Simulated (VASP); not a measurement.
All values below come from PBEsol GGA, VASP's PBE PAW potentials (set 64) (plane waves; VASP 6.6.1).

Input for VASP

### KPOINTS
```
Automatic
0
gamma
5 5 1
```

### INCAR
```
ALGO = Normal
DIPOL = 0.5 0.5 0.5
EDIFF = 1E-6
ENCUT = 400
GGA = PS
IDIPOL = 3
ISMEAR = 0
LASPH = T
LCHARG = F
LDIPOL = T
LMAXMIX = 4
LORBIT = 11
LREAL = F
LVHAR = T
LWAVE = F
NELM = 100
NELMIN = 4
PREC = Normal
SIGMA = 0.05
SYSTEM = PbSe(100) slab
```

POSCAR:
```
PbSe(100) slab
1
    4.3136582089     0.0000000000     0.0000000000
    0.0000000000     4.3136582089     0.0000000000
    0.0000000000     0.0000000000    27.1529087298
Pb Se
4 4
Direct
  0.0000000000   0.5000000000   0.3354653629
  0.5000000000   0.0000000000   0.4395749286
  1.0000000000   0.5000000000   0.5604250714
  0.5000000000   0.0000000000   0.6645346371
  0.0000000000   0.5000000000   0.4408574467
  0.5000000000   0.0000000000   0.3332796826
  0.0000000000   0.5000000000   0.6667203174
  0.5000000000   0.0000000000   0.5591425533
```

POTCAR, in this order: Pb_d Se (PBE.64 set). Program: vasp_std. Read from the step before: WAVECAR.

Output

OSZICAR:
```
       N       E                     dE             d eps       ncg     rms          rms(c)
DAV:   1    -0.351206610538E+02   -0.35121E+02   -0.24816E-05   632   0.297E-02    0.451E-03
DAV:   2    -0.351206597744E+02    0.12794E-05   -0.58491E-06   560   0.191E-02    0.242E-03
DAV:   3    -0.351206595403E+02    0.23411E-06   -0.13053E-06   384   0.542E-03    0.186E-03
DAV:   4    -0.351206595043E+02    0.35994E-07   -0.34979E-07   384   0.488E-03
   1 F= -.35120660E+02 E0= -.35120660E+02  d E =-.100941E-11
```

**OUTCAR**
```
------------------------ aborting loop because EDIFF is reached ----------------------------------------
  FORCE on cell =-STRESS in cart. coord.  units (eV):
  Direction    XX          YY          ZZ          XY          YZ          ZX
  --------------------------------------------------------------------------------------
  Total       -0.1265854     -0.1265854     -0.2137175      0.0000000      0.0000000     -0.0000000
  in kB       -0.4014084     -0.4014084     -0.6777083      0.0000000      0.0000000     -0.0000000
  external PRESSURE =      -0.4935084 kB  Pullay stress =       0.0000000 kB
  volume of cell :      505.25
      direct lattice vectors                 reciprocal lattice vectors
     4.313658209  0.000000000  0.000000000     0.231821798  0.000000000  0.000000000
     0.000000000  4.313658209  0.000000000     0.000000000  0.231821798  0.000000000
     0.000000000  0.000000000 27.152908730     0.000000000  0.000000000  0.036828467
 POSITION                                       TOTAL-FORCE (eV/Angst)
 -----------------------------------------------------------------------------------
      0.00000      2.15683      9.10886        -0.000000      0.000000      0.026560
      2.15683      0.00000     11.93574        -0.000000      0.000000      0.000300
      0.00000      2.15683     15.21717         0.000000     -0.000000     -0.000300
      2.15683      0.00000     18.04405         0.000000      0.000000     -0.026560
      0.00000      2.15683     11.97056        -0.000000      0.000000      0.024313
      2.15683      0.00000      9.04951         0.000000      0.000000     -0.020983
      0.00000      2.15683     18.10340         0.000000      0.000000      0.020983
      2.15683      0.00000     15.18235         0.000000      0.000000     -0.024313
 -----------------------------------------------------------------------------------
    total drift:                                0.000000      0.000000     -0.000000
  FREE ENERGIE OF THE ION-ELECTRON SYSTEM (eV)
  ---------------------------------------------------
  free  energy   TOTEN  =       -35.1206595043 eV

  energy  without entropy=      -35.1206595043  energy(sigma->0) =      -35.12065950

 total charge

# of ion       s       p       d       tot
------------------------------------------
    1        1.451   0.565   9.836  11.852
    2        1.460   0.561   9.839  11.860
    3        1.460   0.561   9.839  11.860
    4        1.451   0.565   9.836  11.852
    5        1.469   2.322   0.019   3.810
    6        1.470   2.318   0.016   3.804
    7        1.470   2.318   0.016   3.804
    8        1.469   2.322   0.019   3.810
--------------------------------------------------
tot         11.700  11.531  39.421  62.652
```
(Selected blocks of OUTCAR.)

### OUTCAR
```
 val. band max:       -0.3962164365   @ k =   0.4000   0.0000   0.0000

 cond. band min:       0.7383277877   @ k =   0.4000   0.0000   0.0000


 Fermi energy:        -0.1604985146

 k-point     1 :       0.0000    0.0000    0.0000
  band No.  band energies     occupation
      1     -16.9909      2.00000
      2     -16.9776      2.00000
      3     -16.8607      2.00000
      4     -16.8607      2.00000
      5     -16.8603      2.00000
      6     -16.8603      2.00000
      7     -16.8586      2.00000
      8     -16.8582      2.00000
      9     -16.8503      2.00000
     10     -16.8371      2.00000
     11     -16.8367      2.00000
     12     -16.8248      2.00000
     13     -16.8218      2.00000
     14     -16.8194      2.00000
     15     -16.8036      2.00000
     16     -16.7985      2.00000
     17     -16.7786      2.00000
     18     -16.7786      2.00000
     19     -16.7638      2.00000
     20     -16.7638      2.00000
     21     -13.6941      2.00000
     22     -13.4366      2.00000
     23     -12.5608      2.00000
     24     -12.3156      2.00000
     25      -7.6598      2.00000
     26      -7.5767      2.00000
     27      -6.9916      2.00000
     28      -6.5730      2.00000
     29      -4.4605      2.00000
     30      -3.2773      2.00000
     31      -3.2773      2.00000
     32      -3.0270      2.00000
     33      -2.9936      2.00000
     34      -2.9936      2.00000
     35      -2.2479      2.00000
     36      -2.2479      2.00000
     37      -2.0316      2.00000
     38      -2.0316      2.00000
     39      -1.4673      2.00000
     40      -1.0510      2.00000
     41       1.4647      0.00000
     42       2.5201      0.00000
     43       3.6197      0.00000
     44       3.6204      0.00000
     45       3.9416      0.00000
     46       4.0070      0.00000
     47       4.4027      0.00000
     48       4.5623      0.00000

 k-point     2 :       0.2000    0.0000    0.0000
  band No.  band energies     occupation
...
```

Unless said otherwise, spin-orbit coupling is left out, though it shifts the bands of the heavy elements here.

The cell is a thin slab with vacuum, built from PbSe (rock salt): (100) face. The band edges printed are only the extremes on the 5 × 5 mesh. It misses the zone-edge point (0.5, 0, 0), onto which the L-point band edges of bulk PbSe project, so the slab's true gap may be smaller and lie elsewhere.
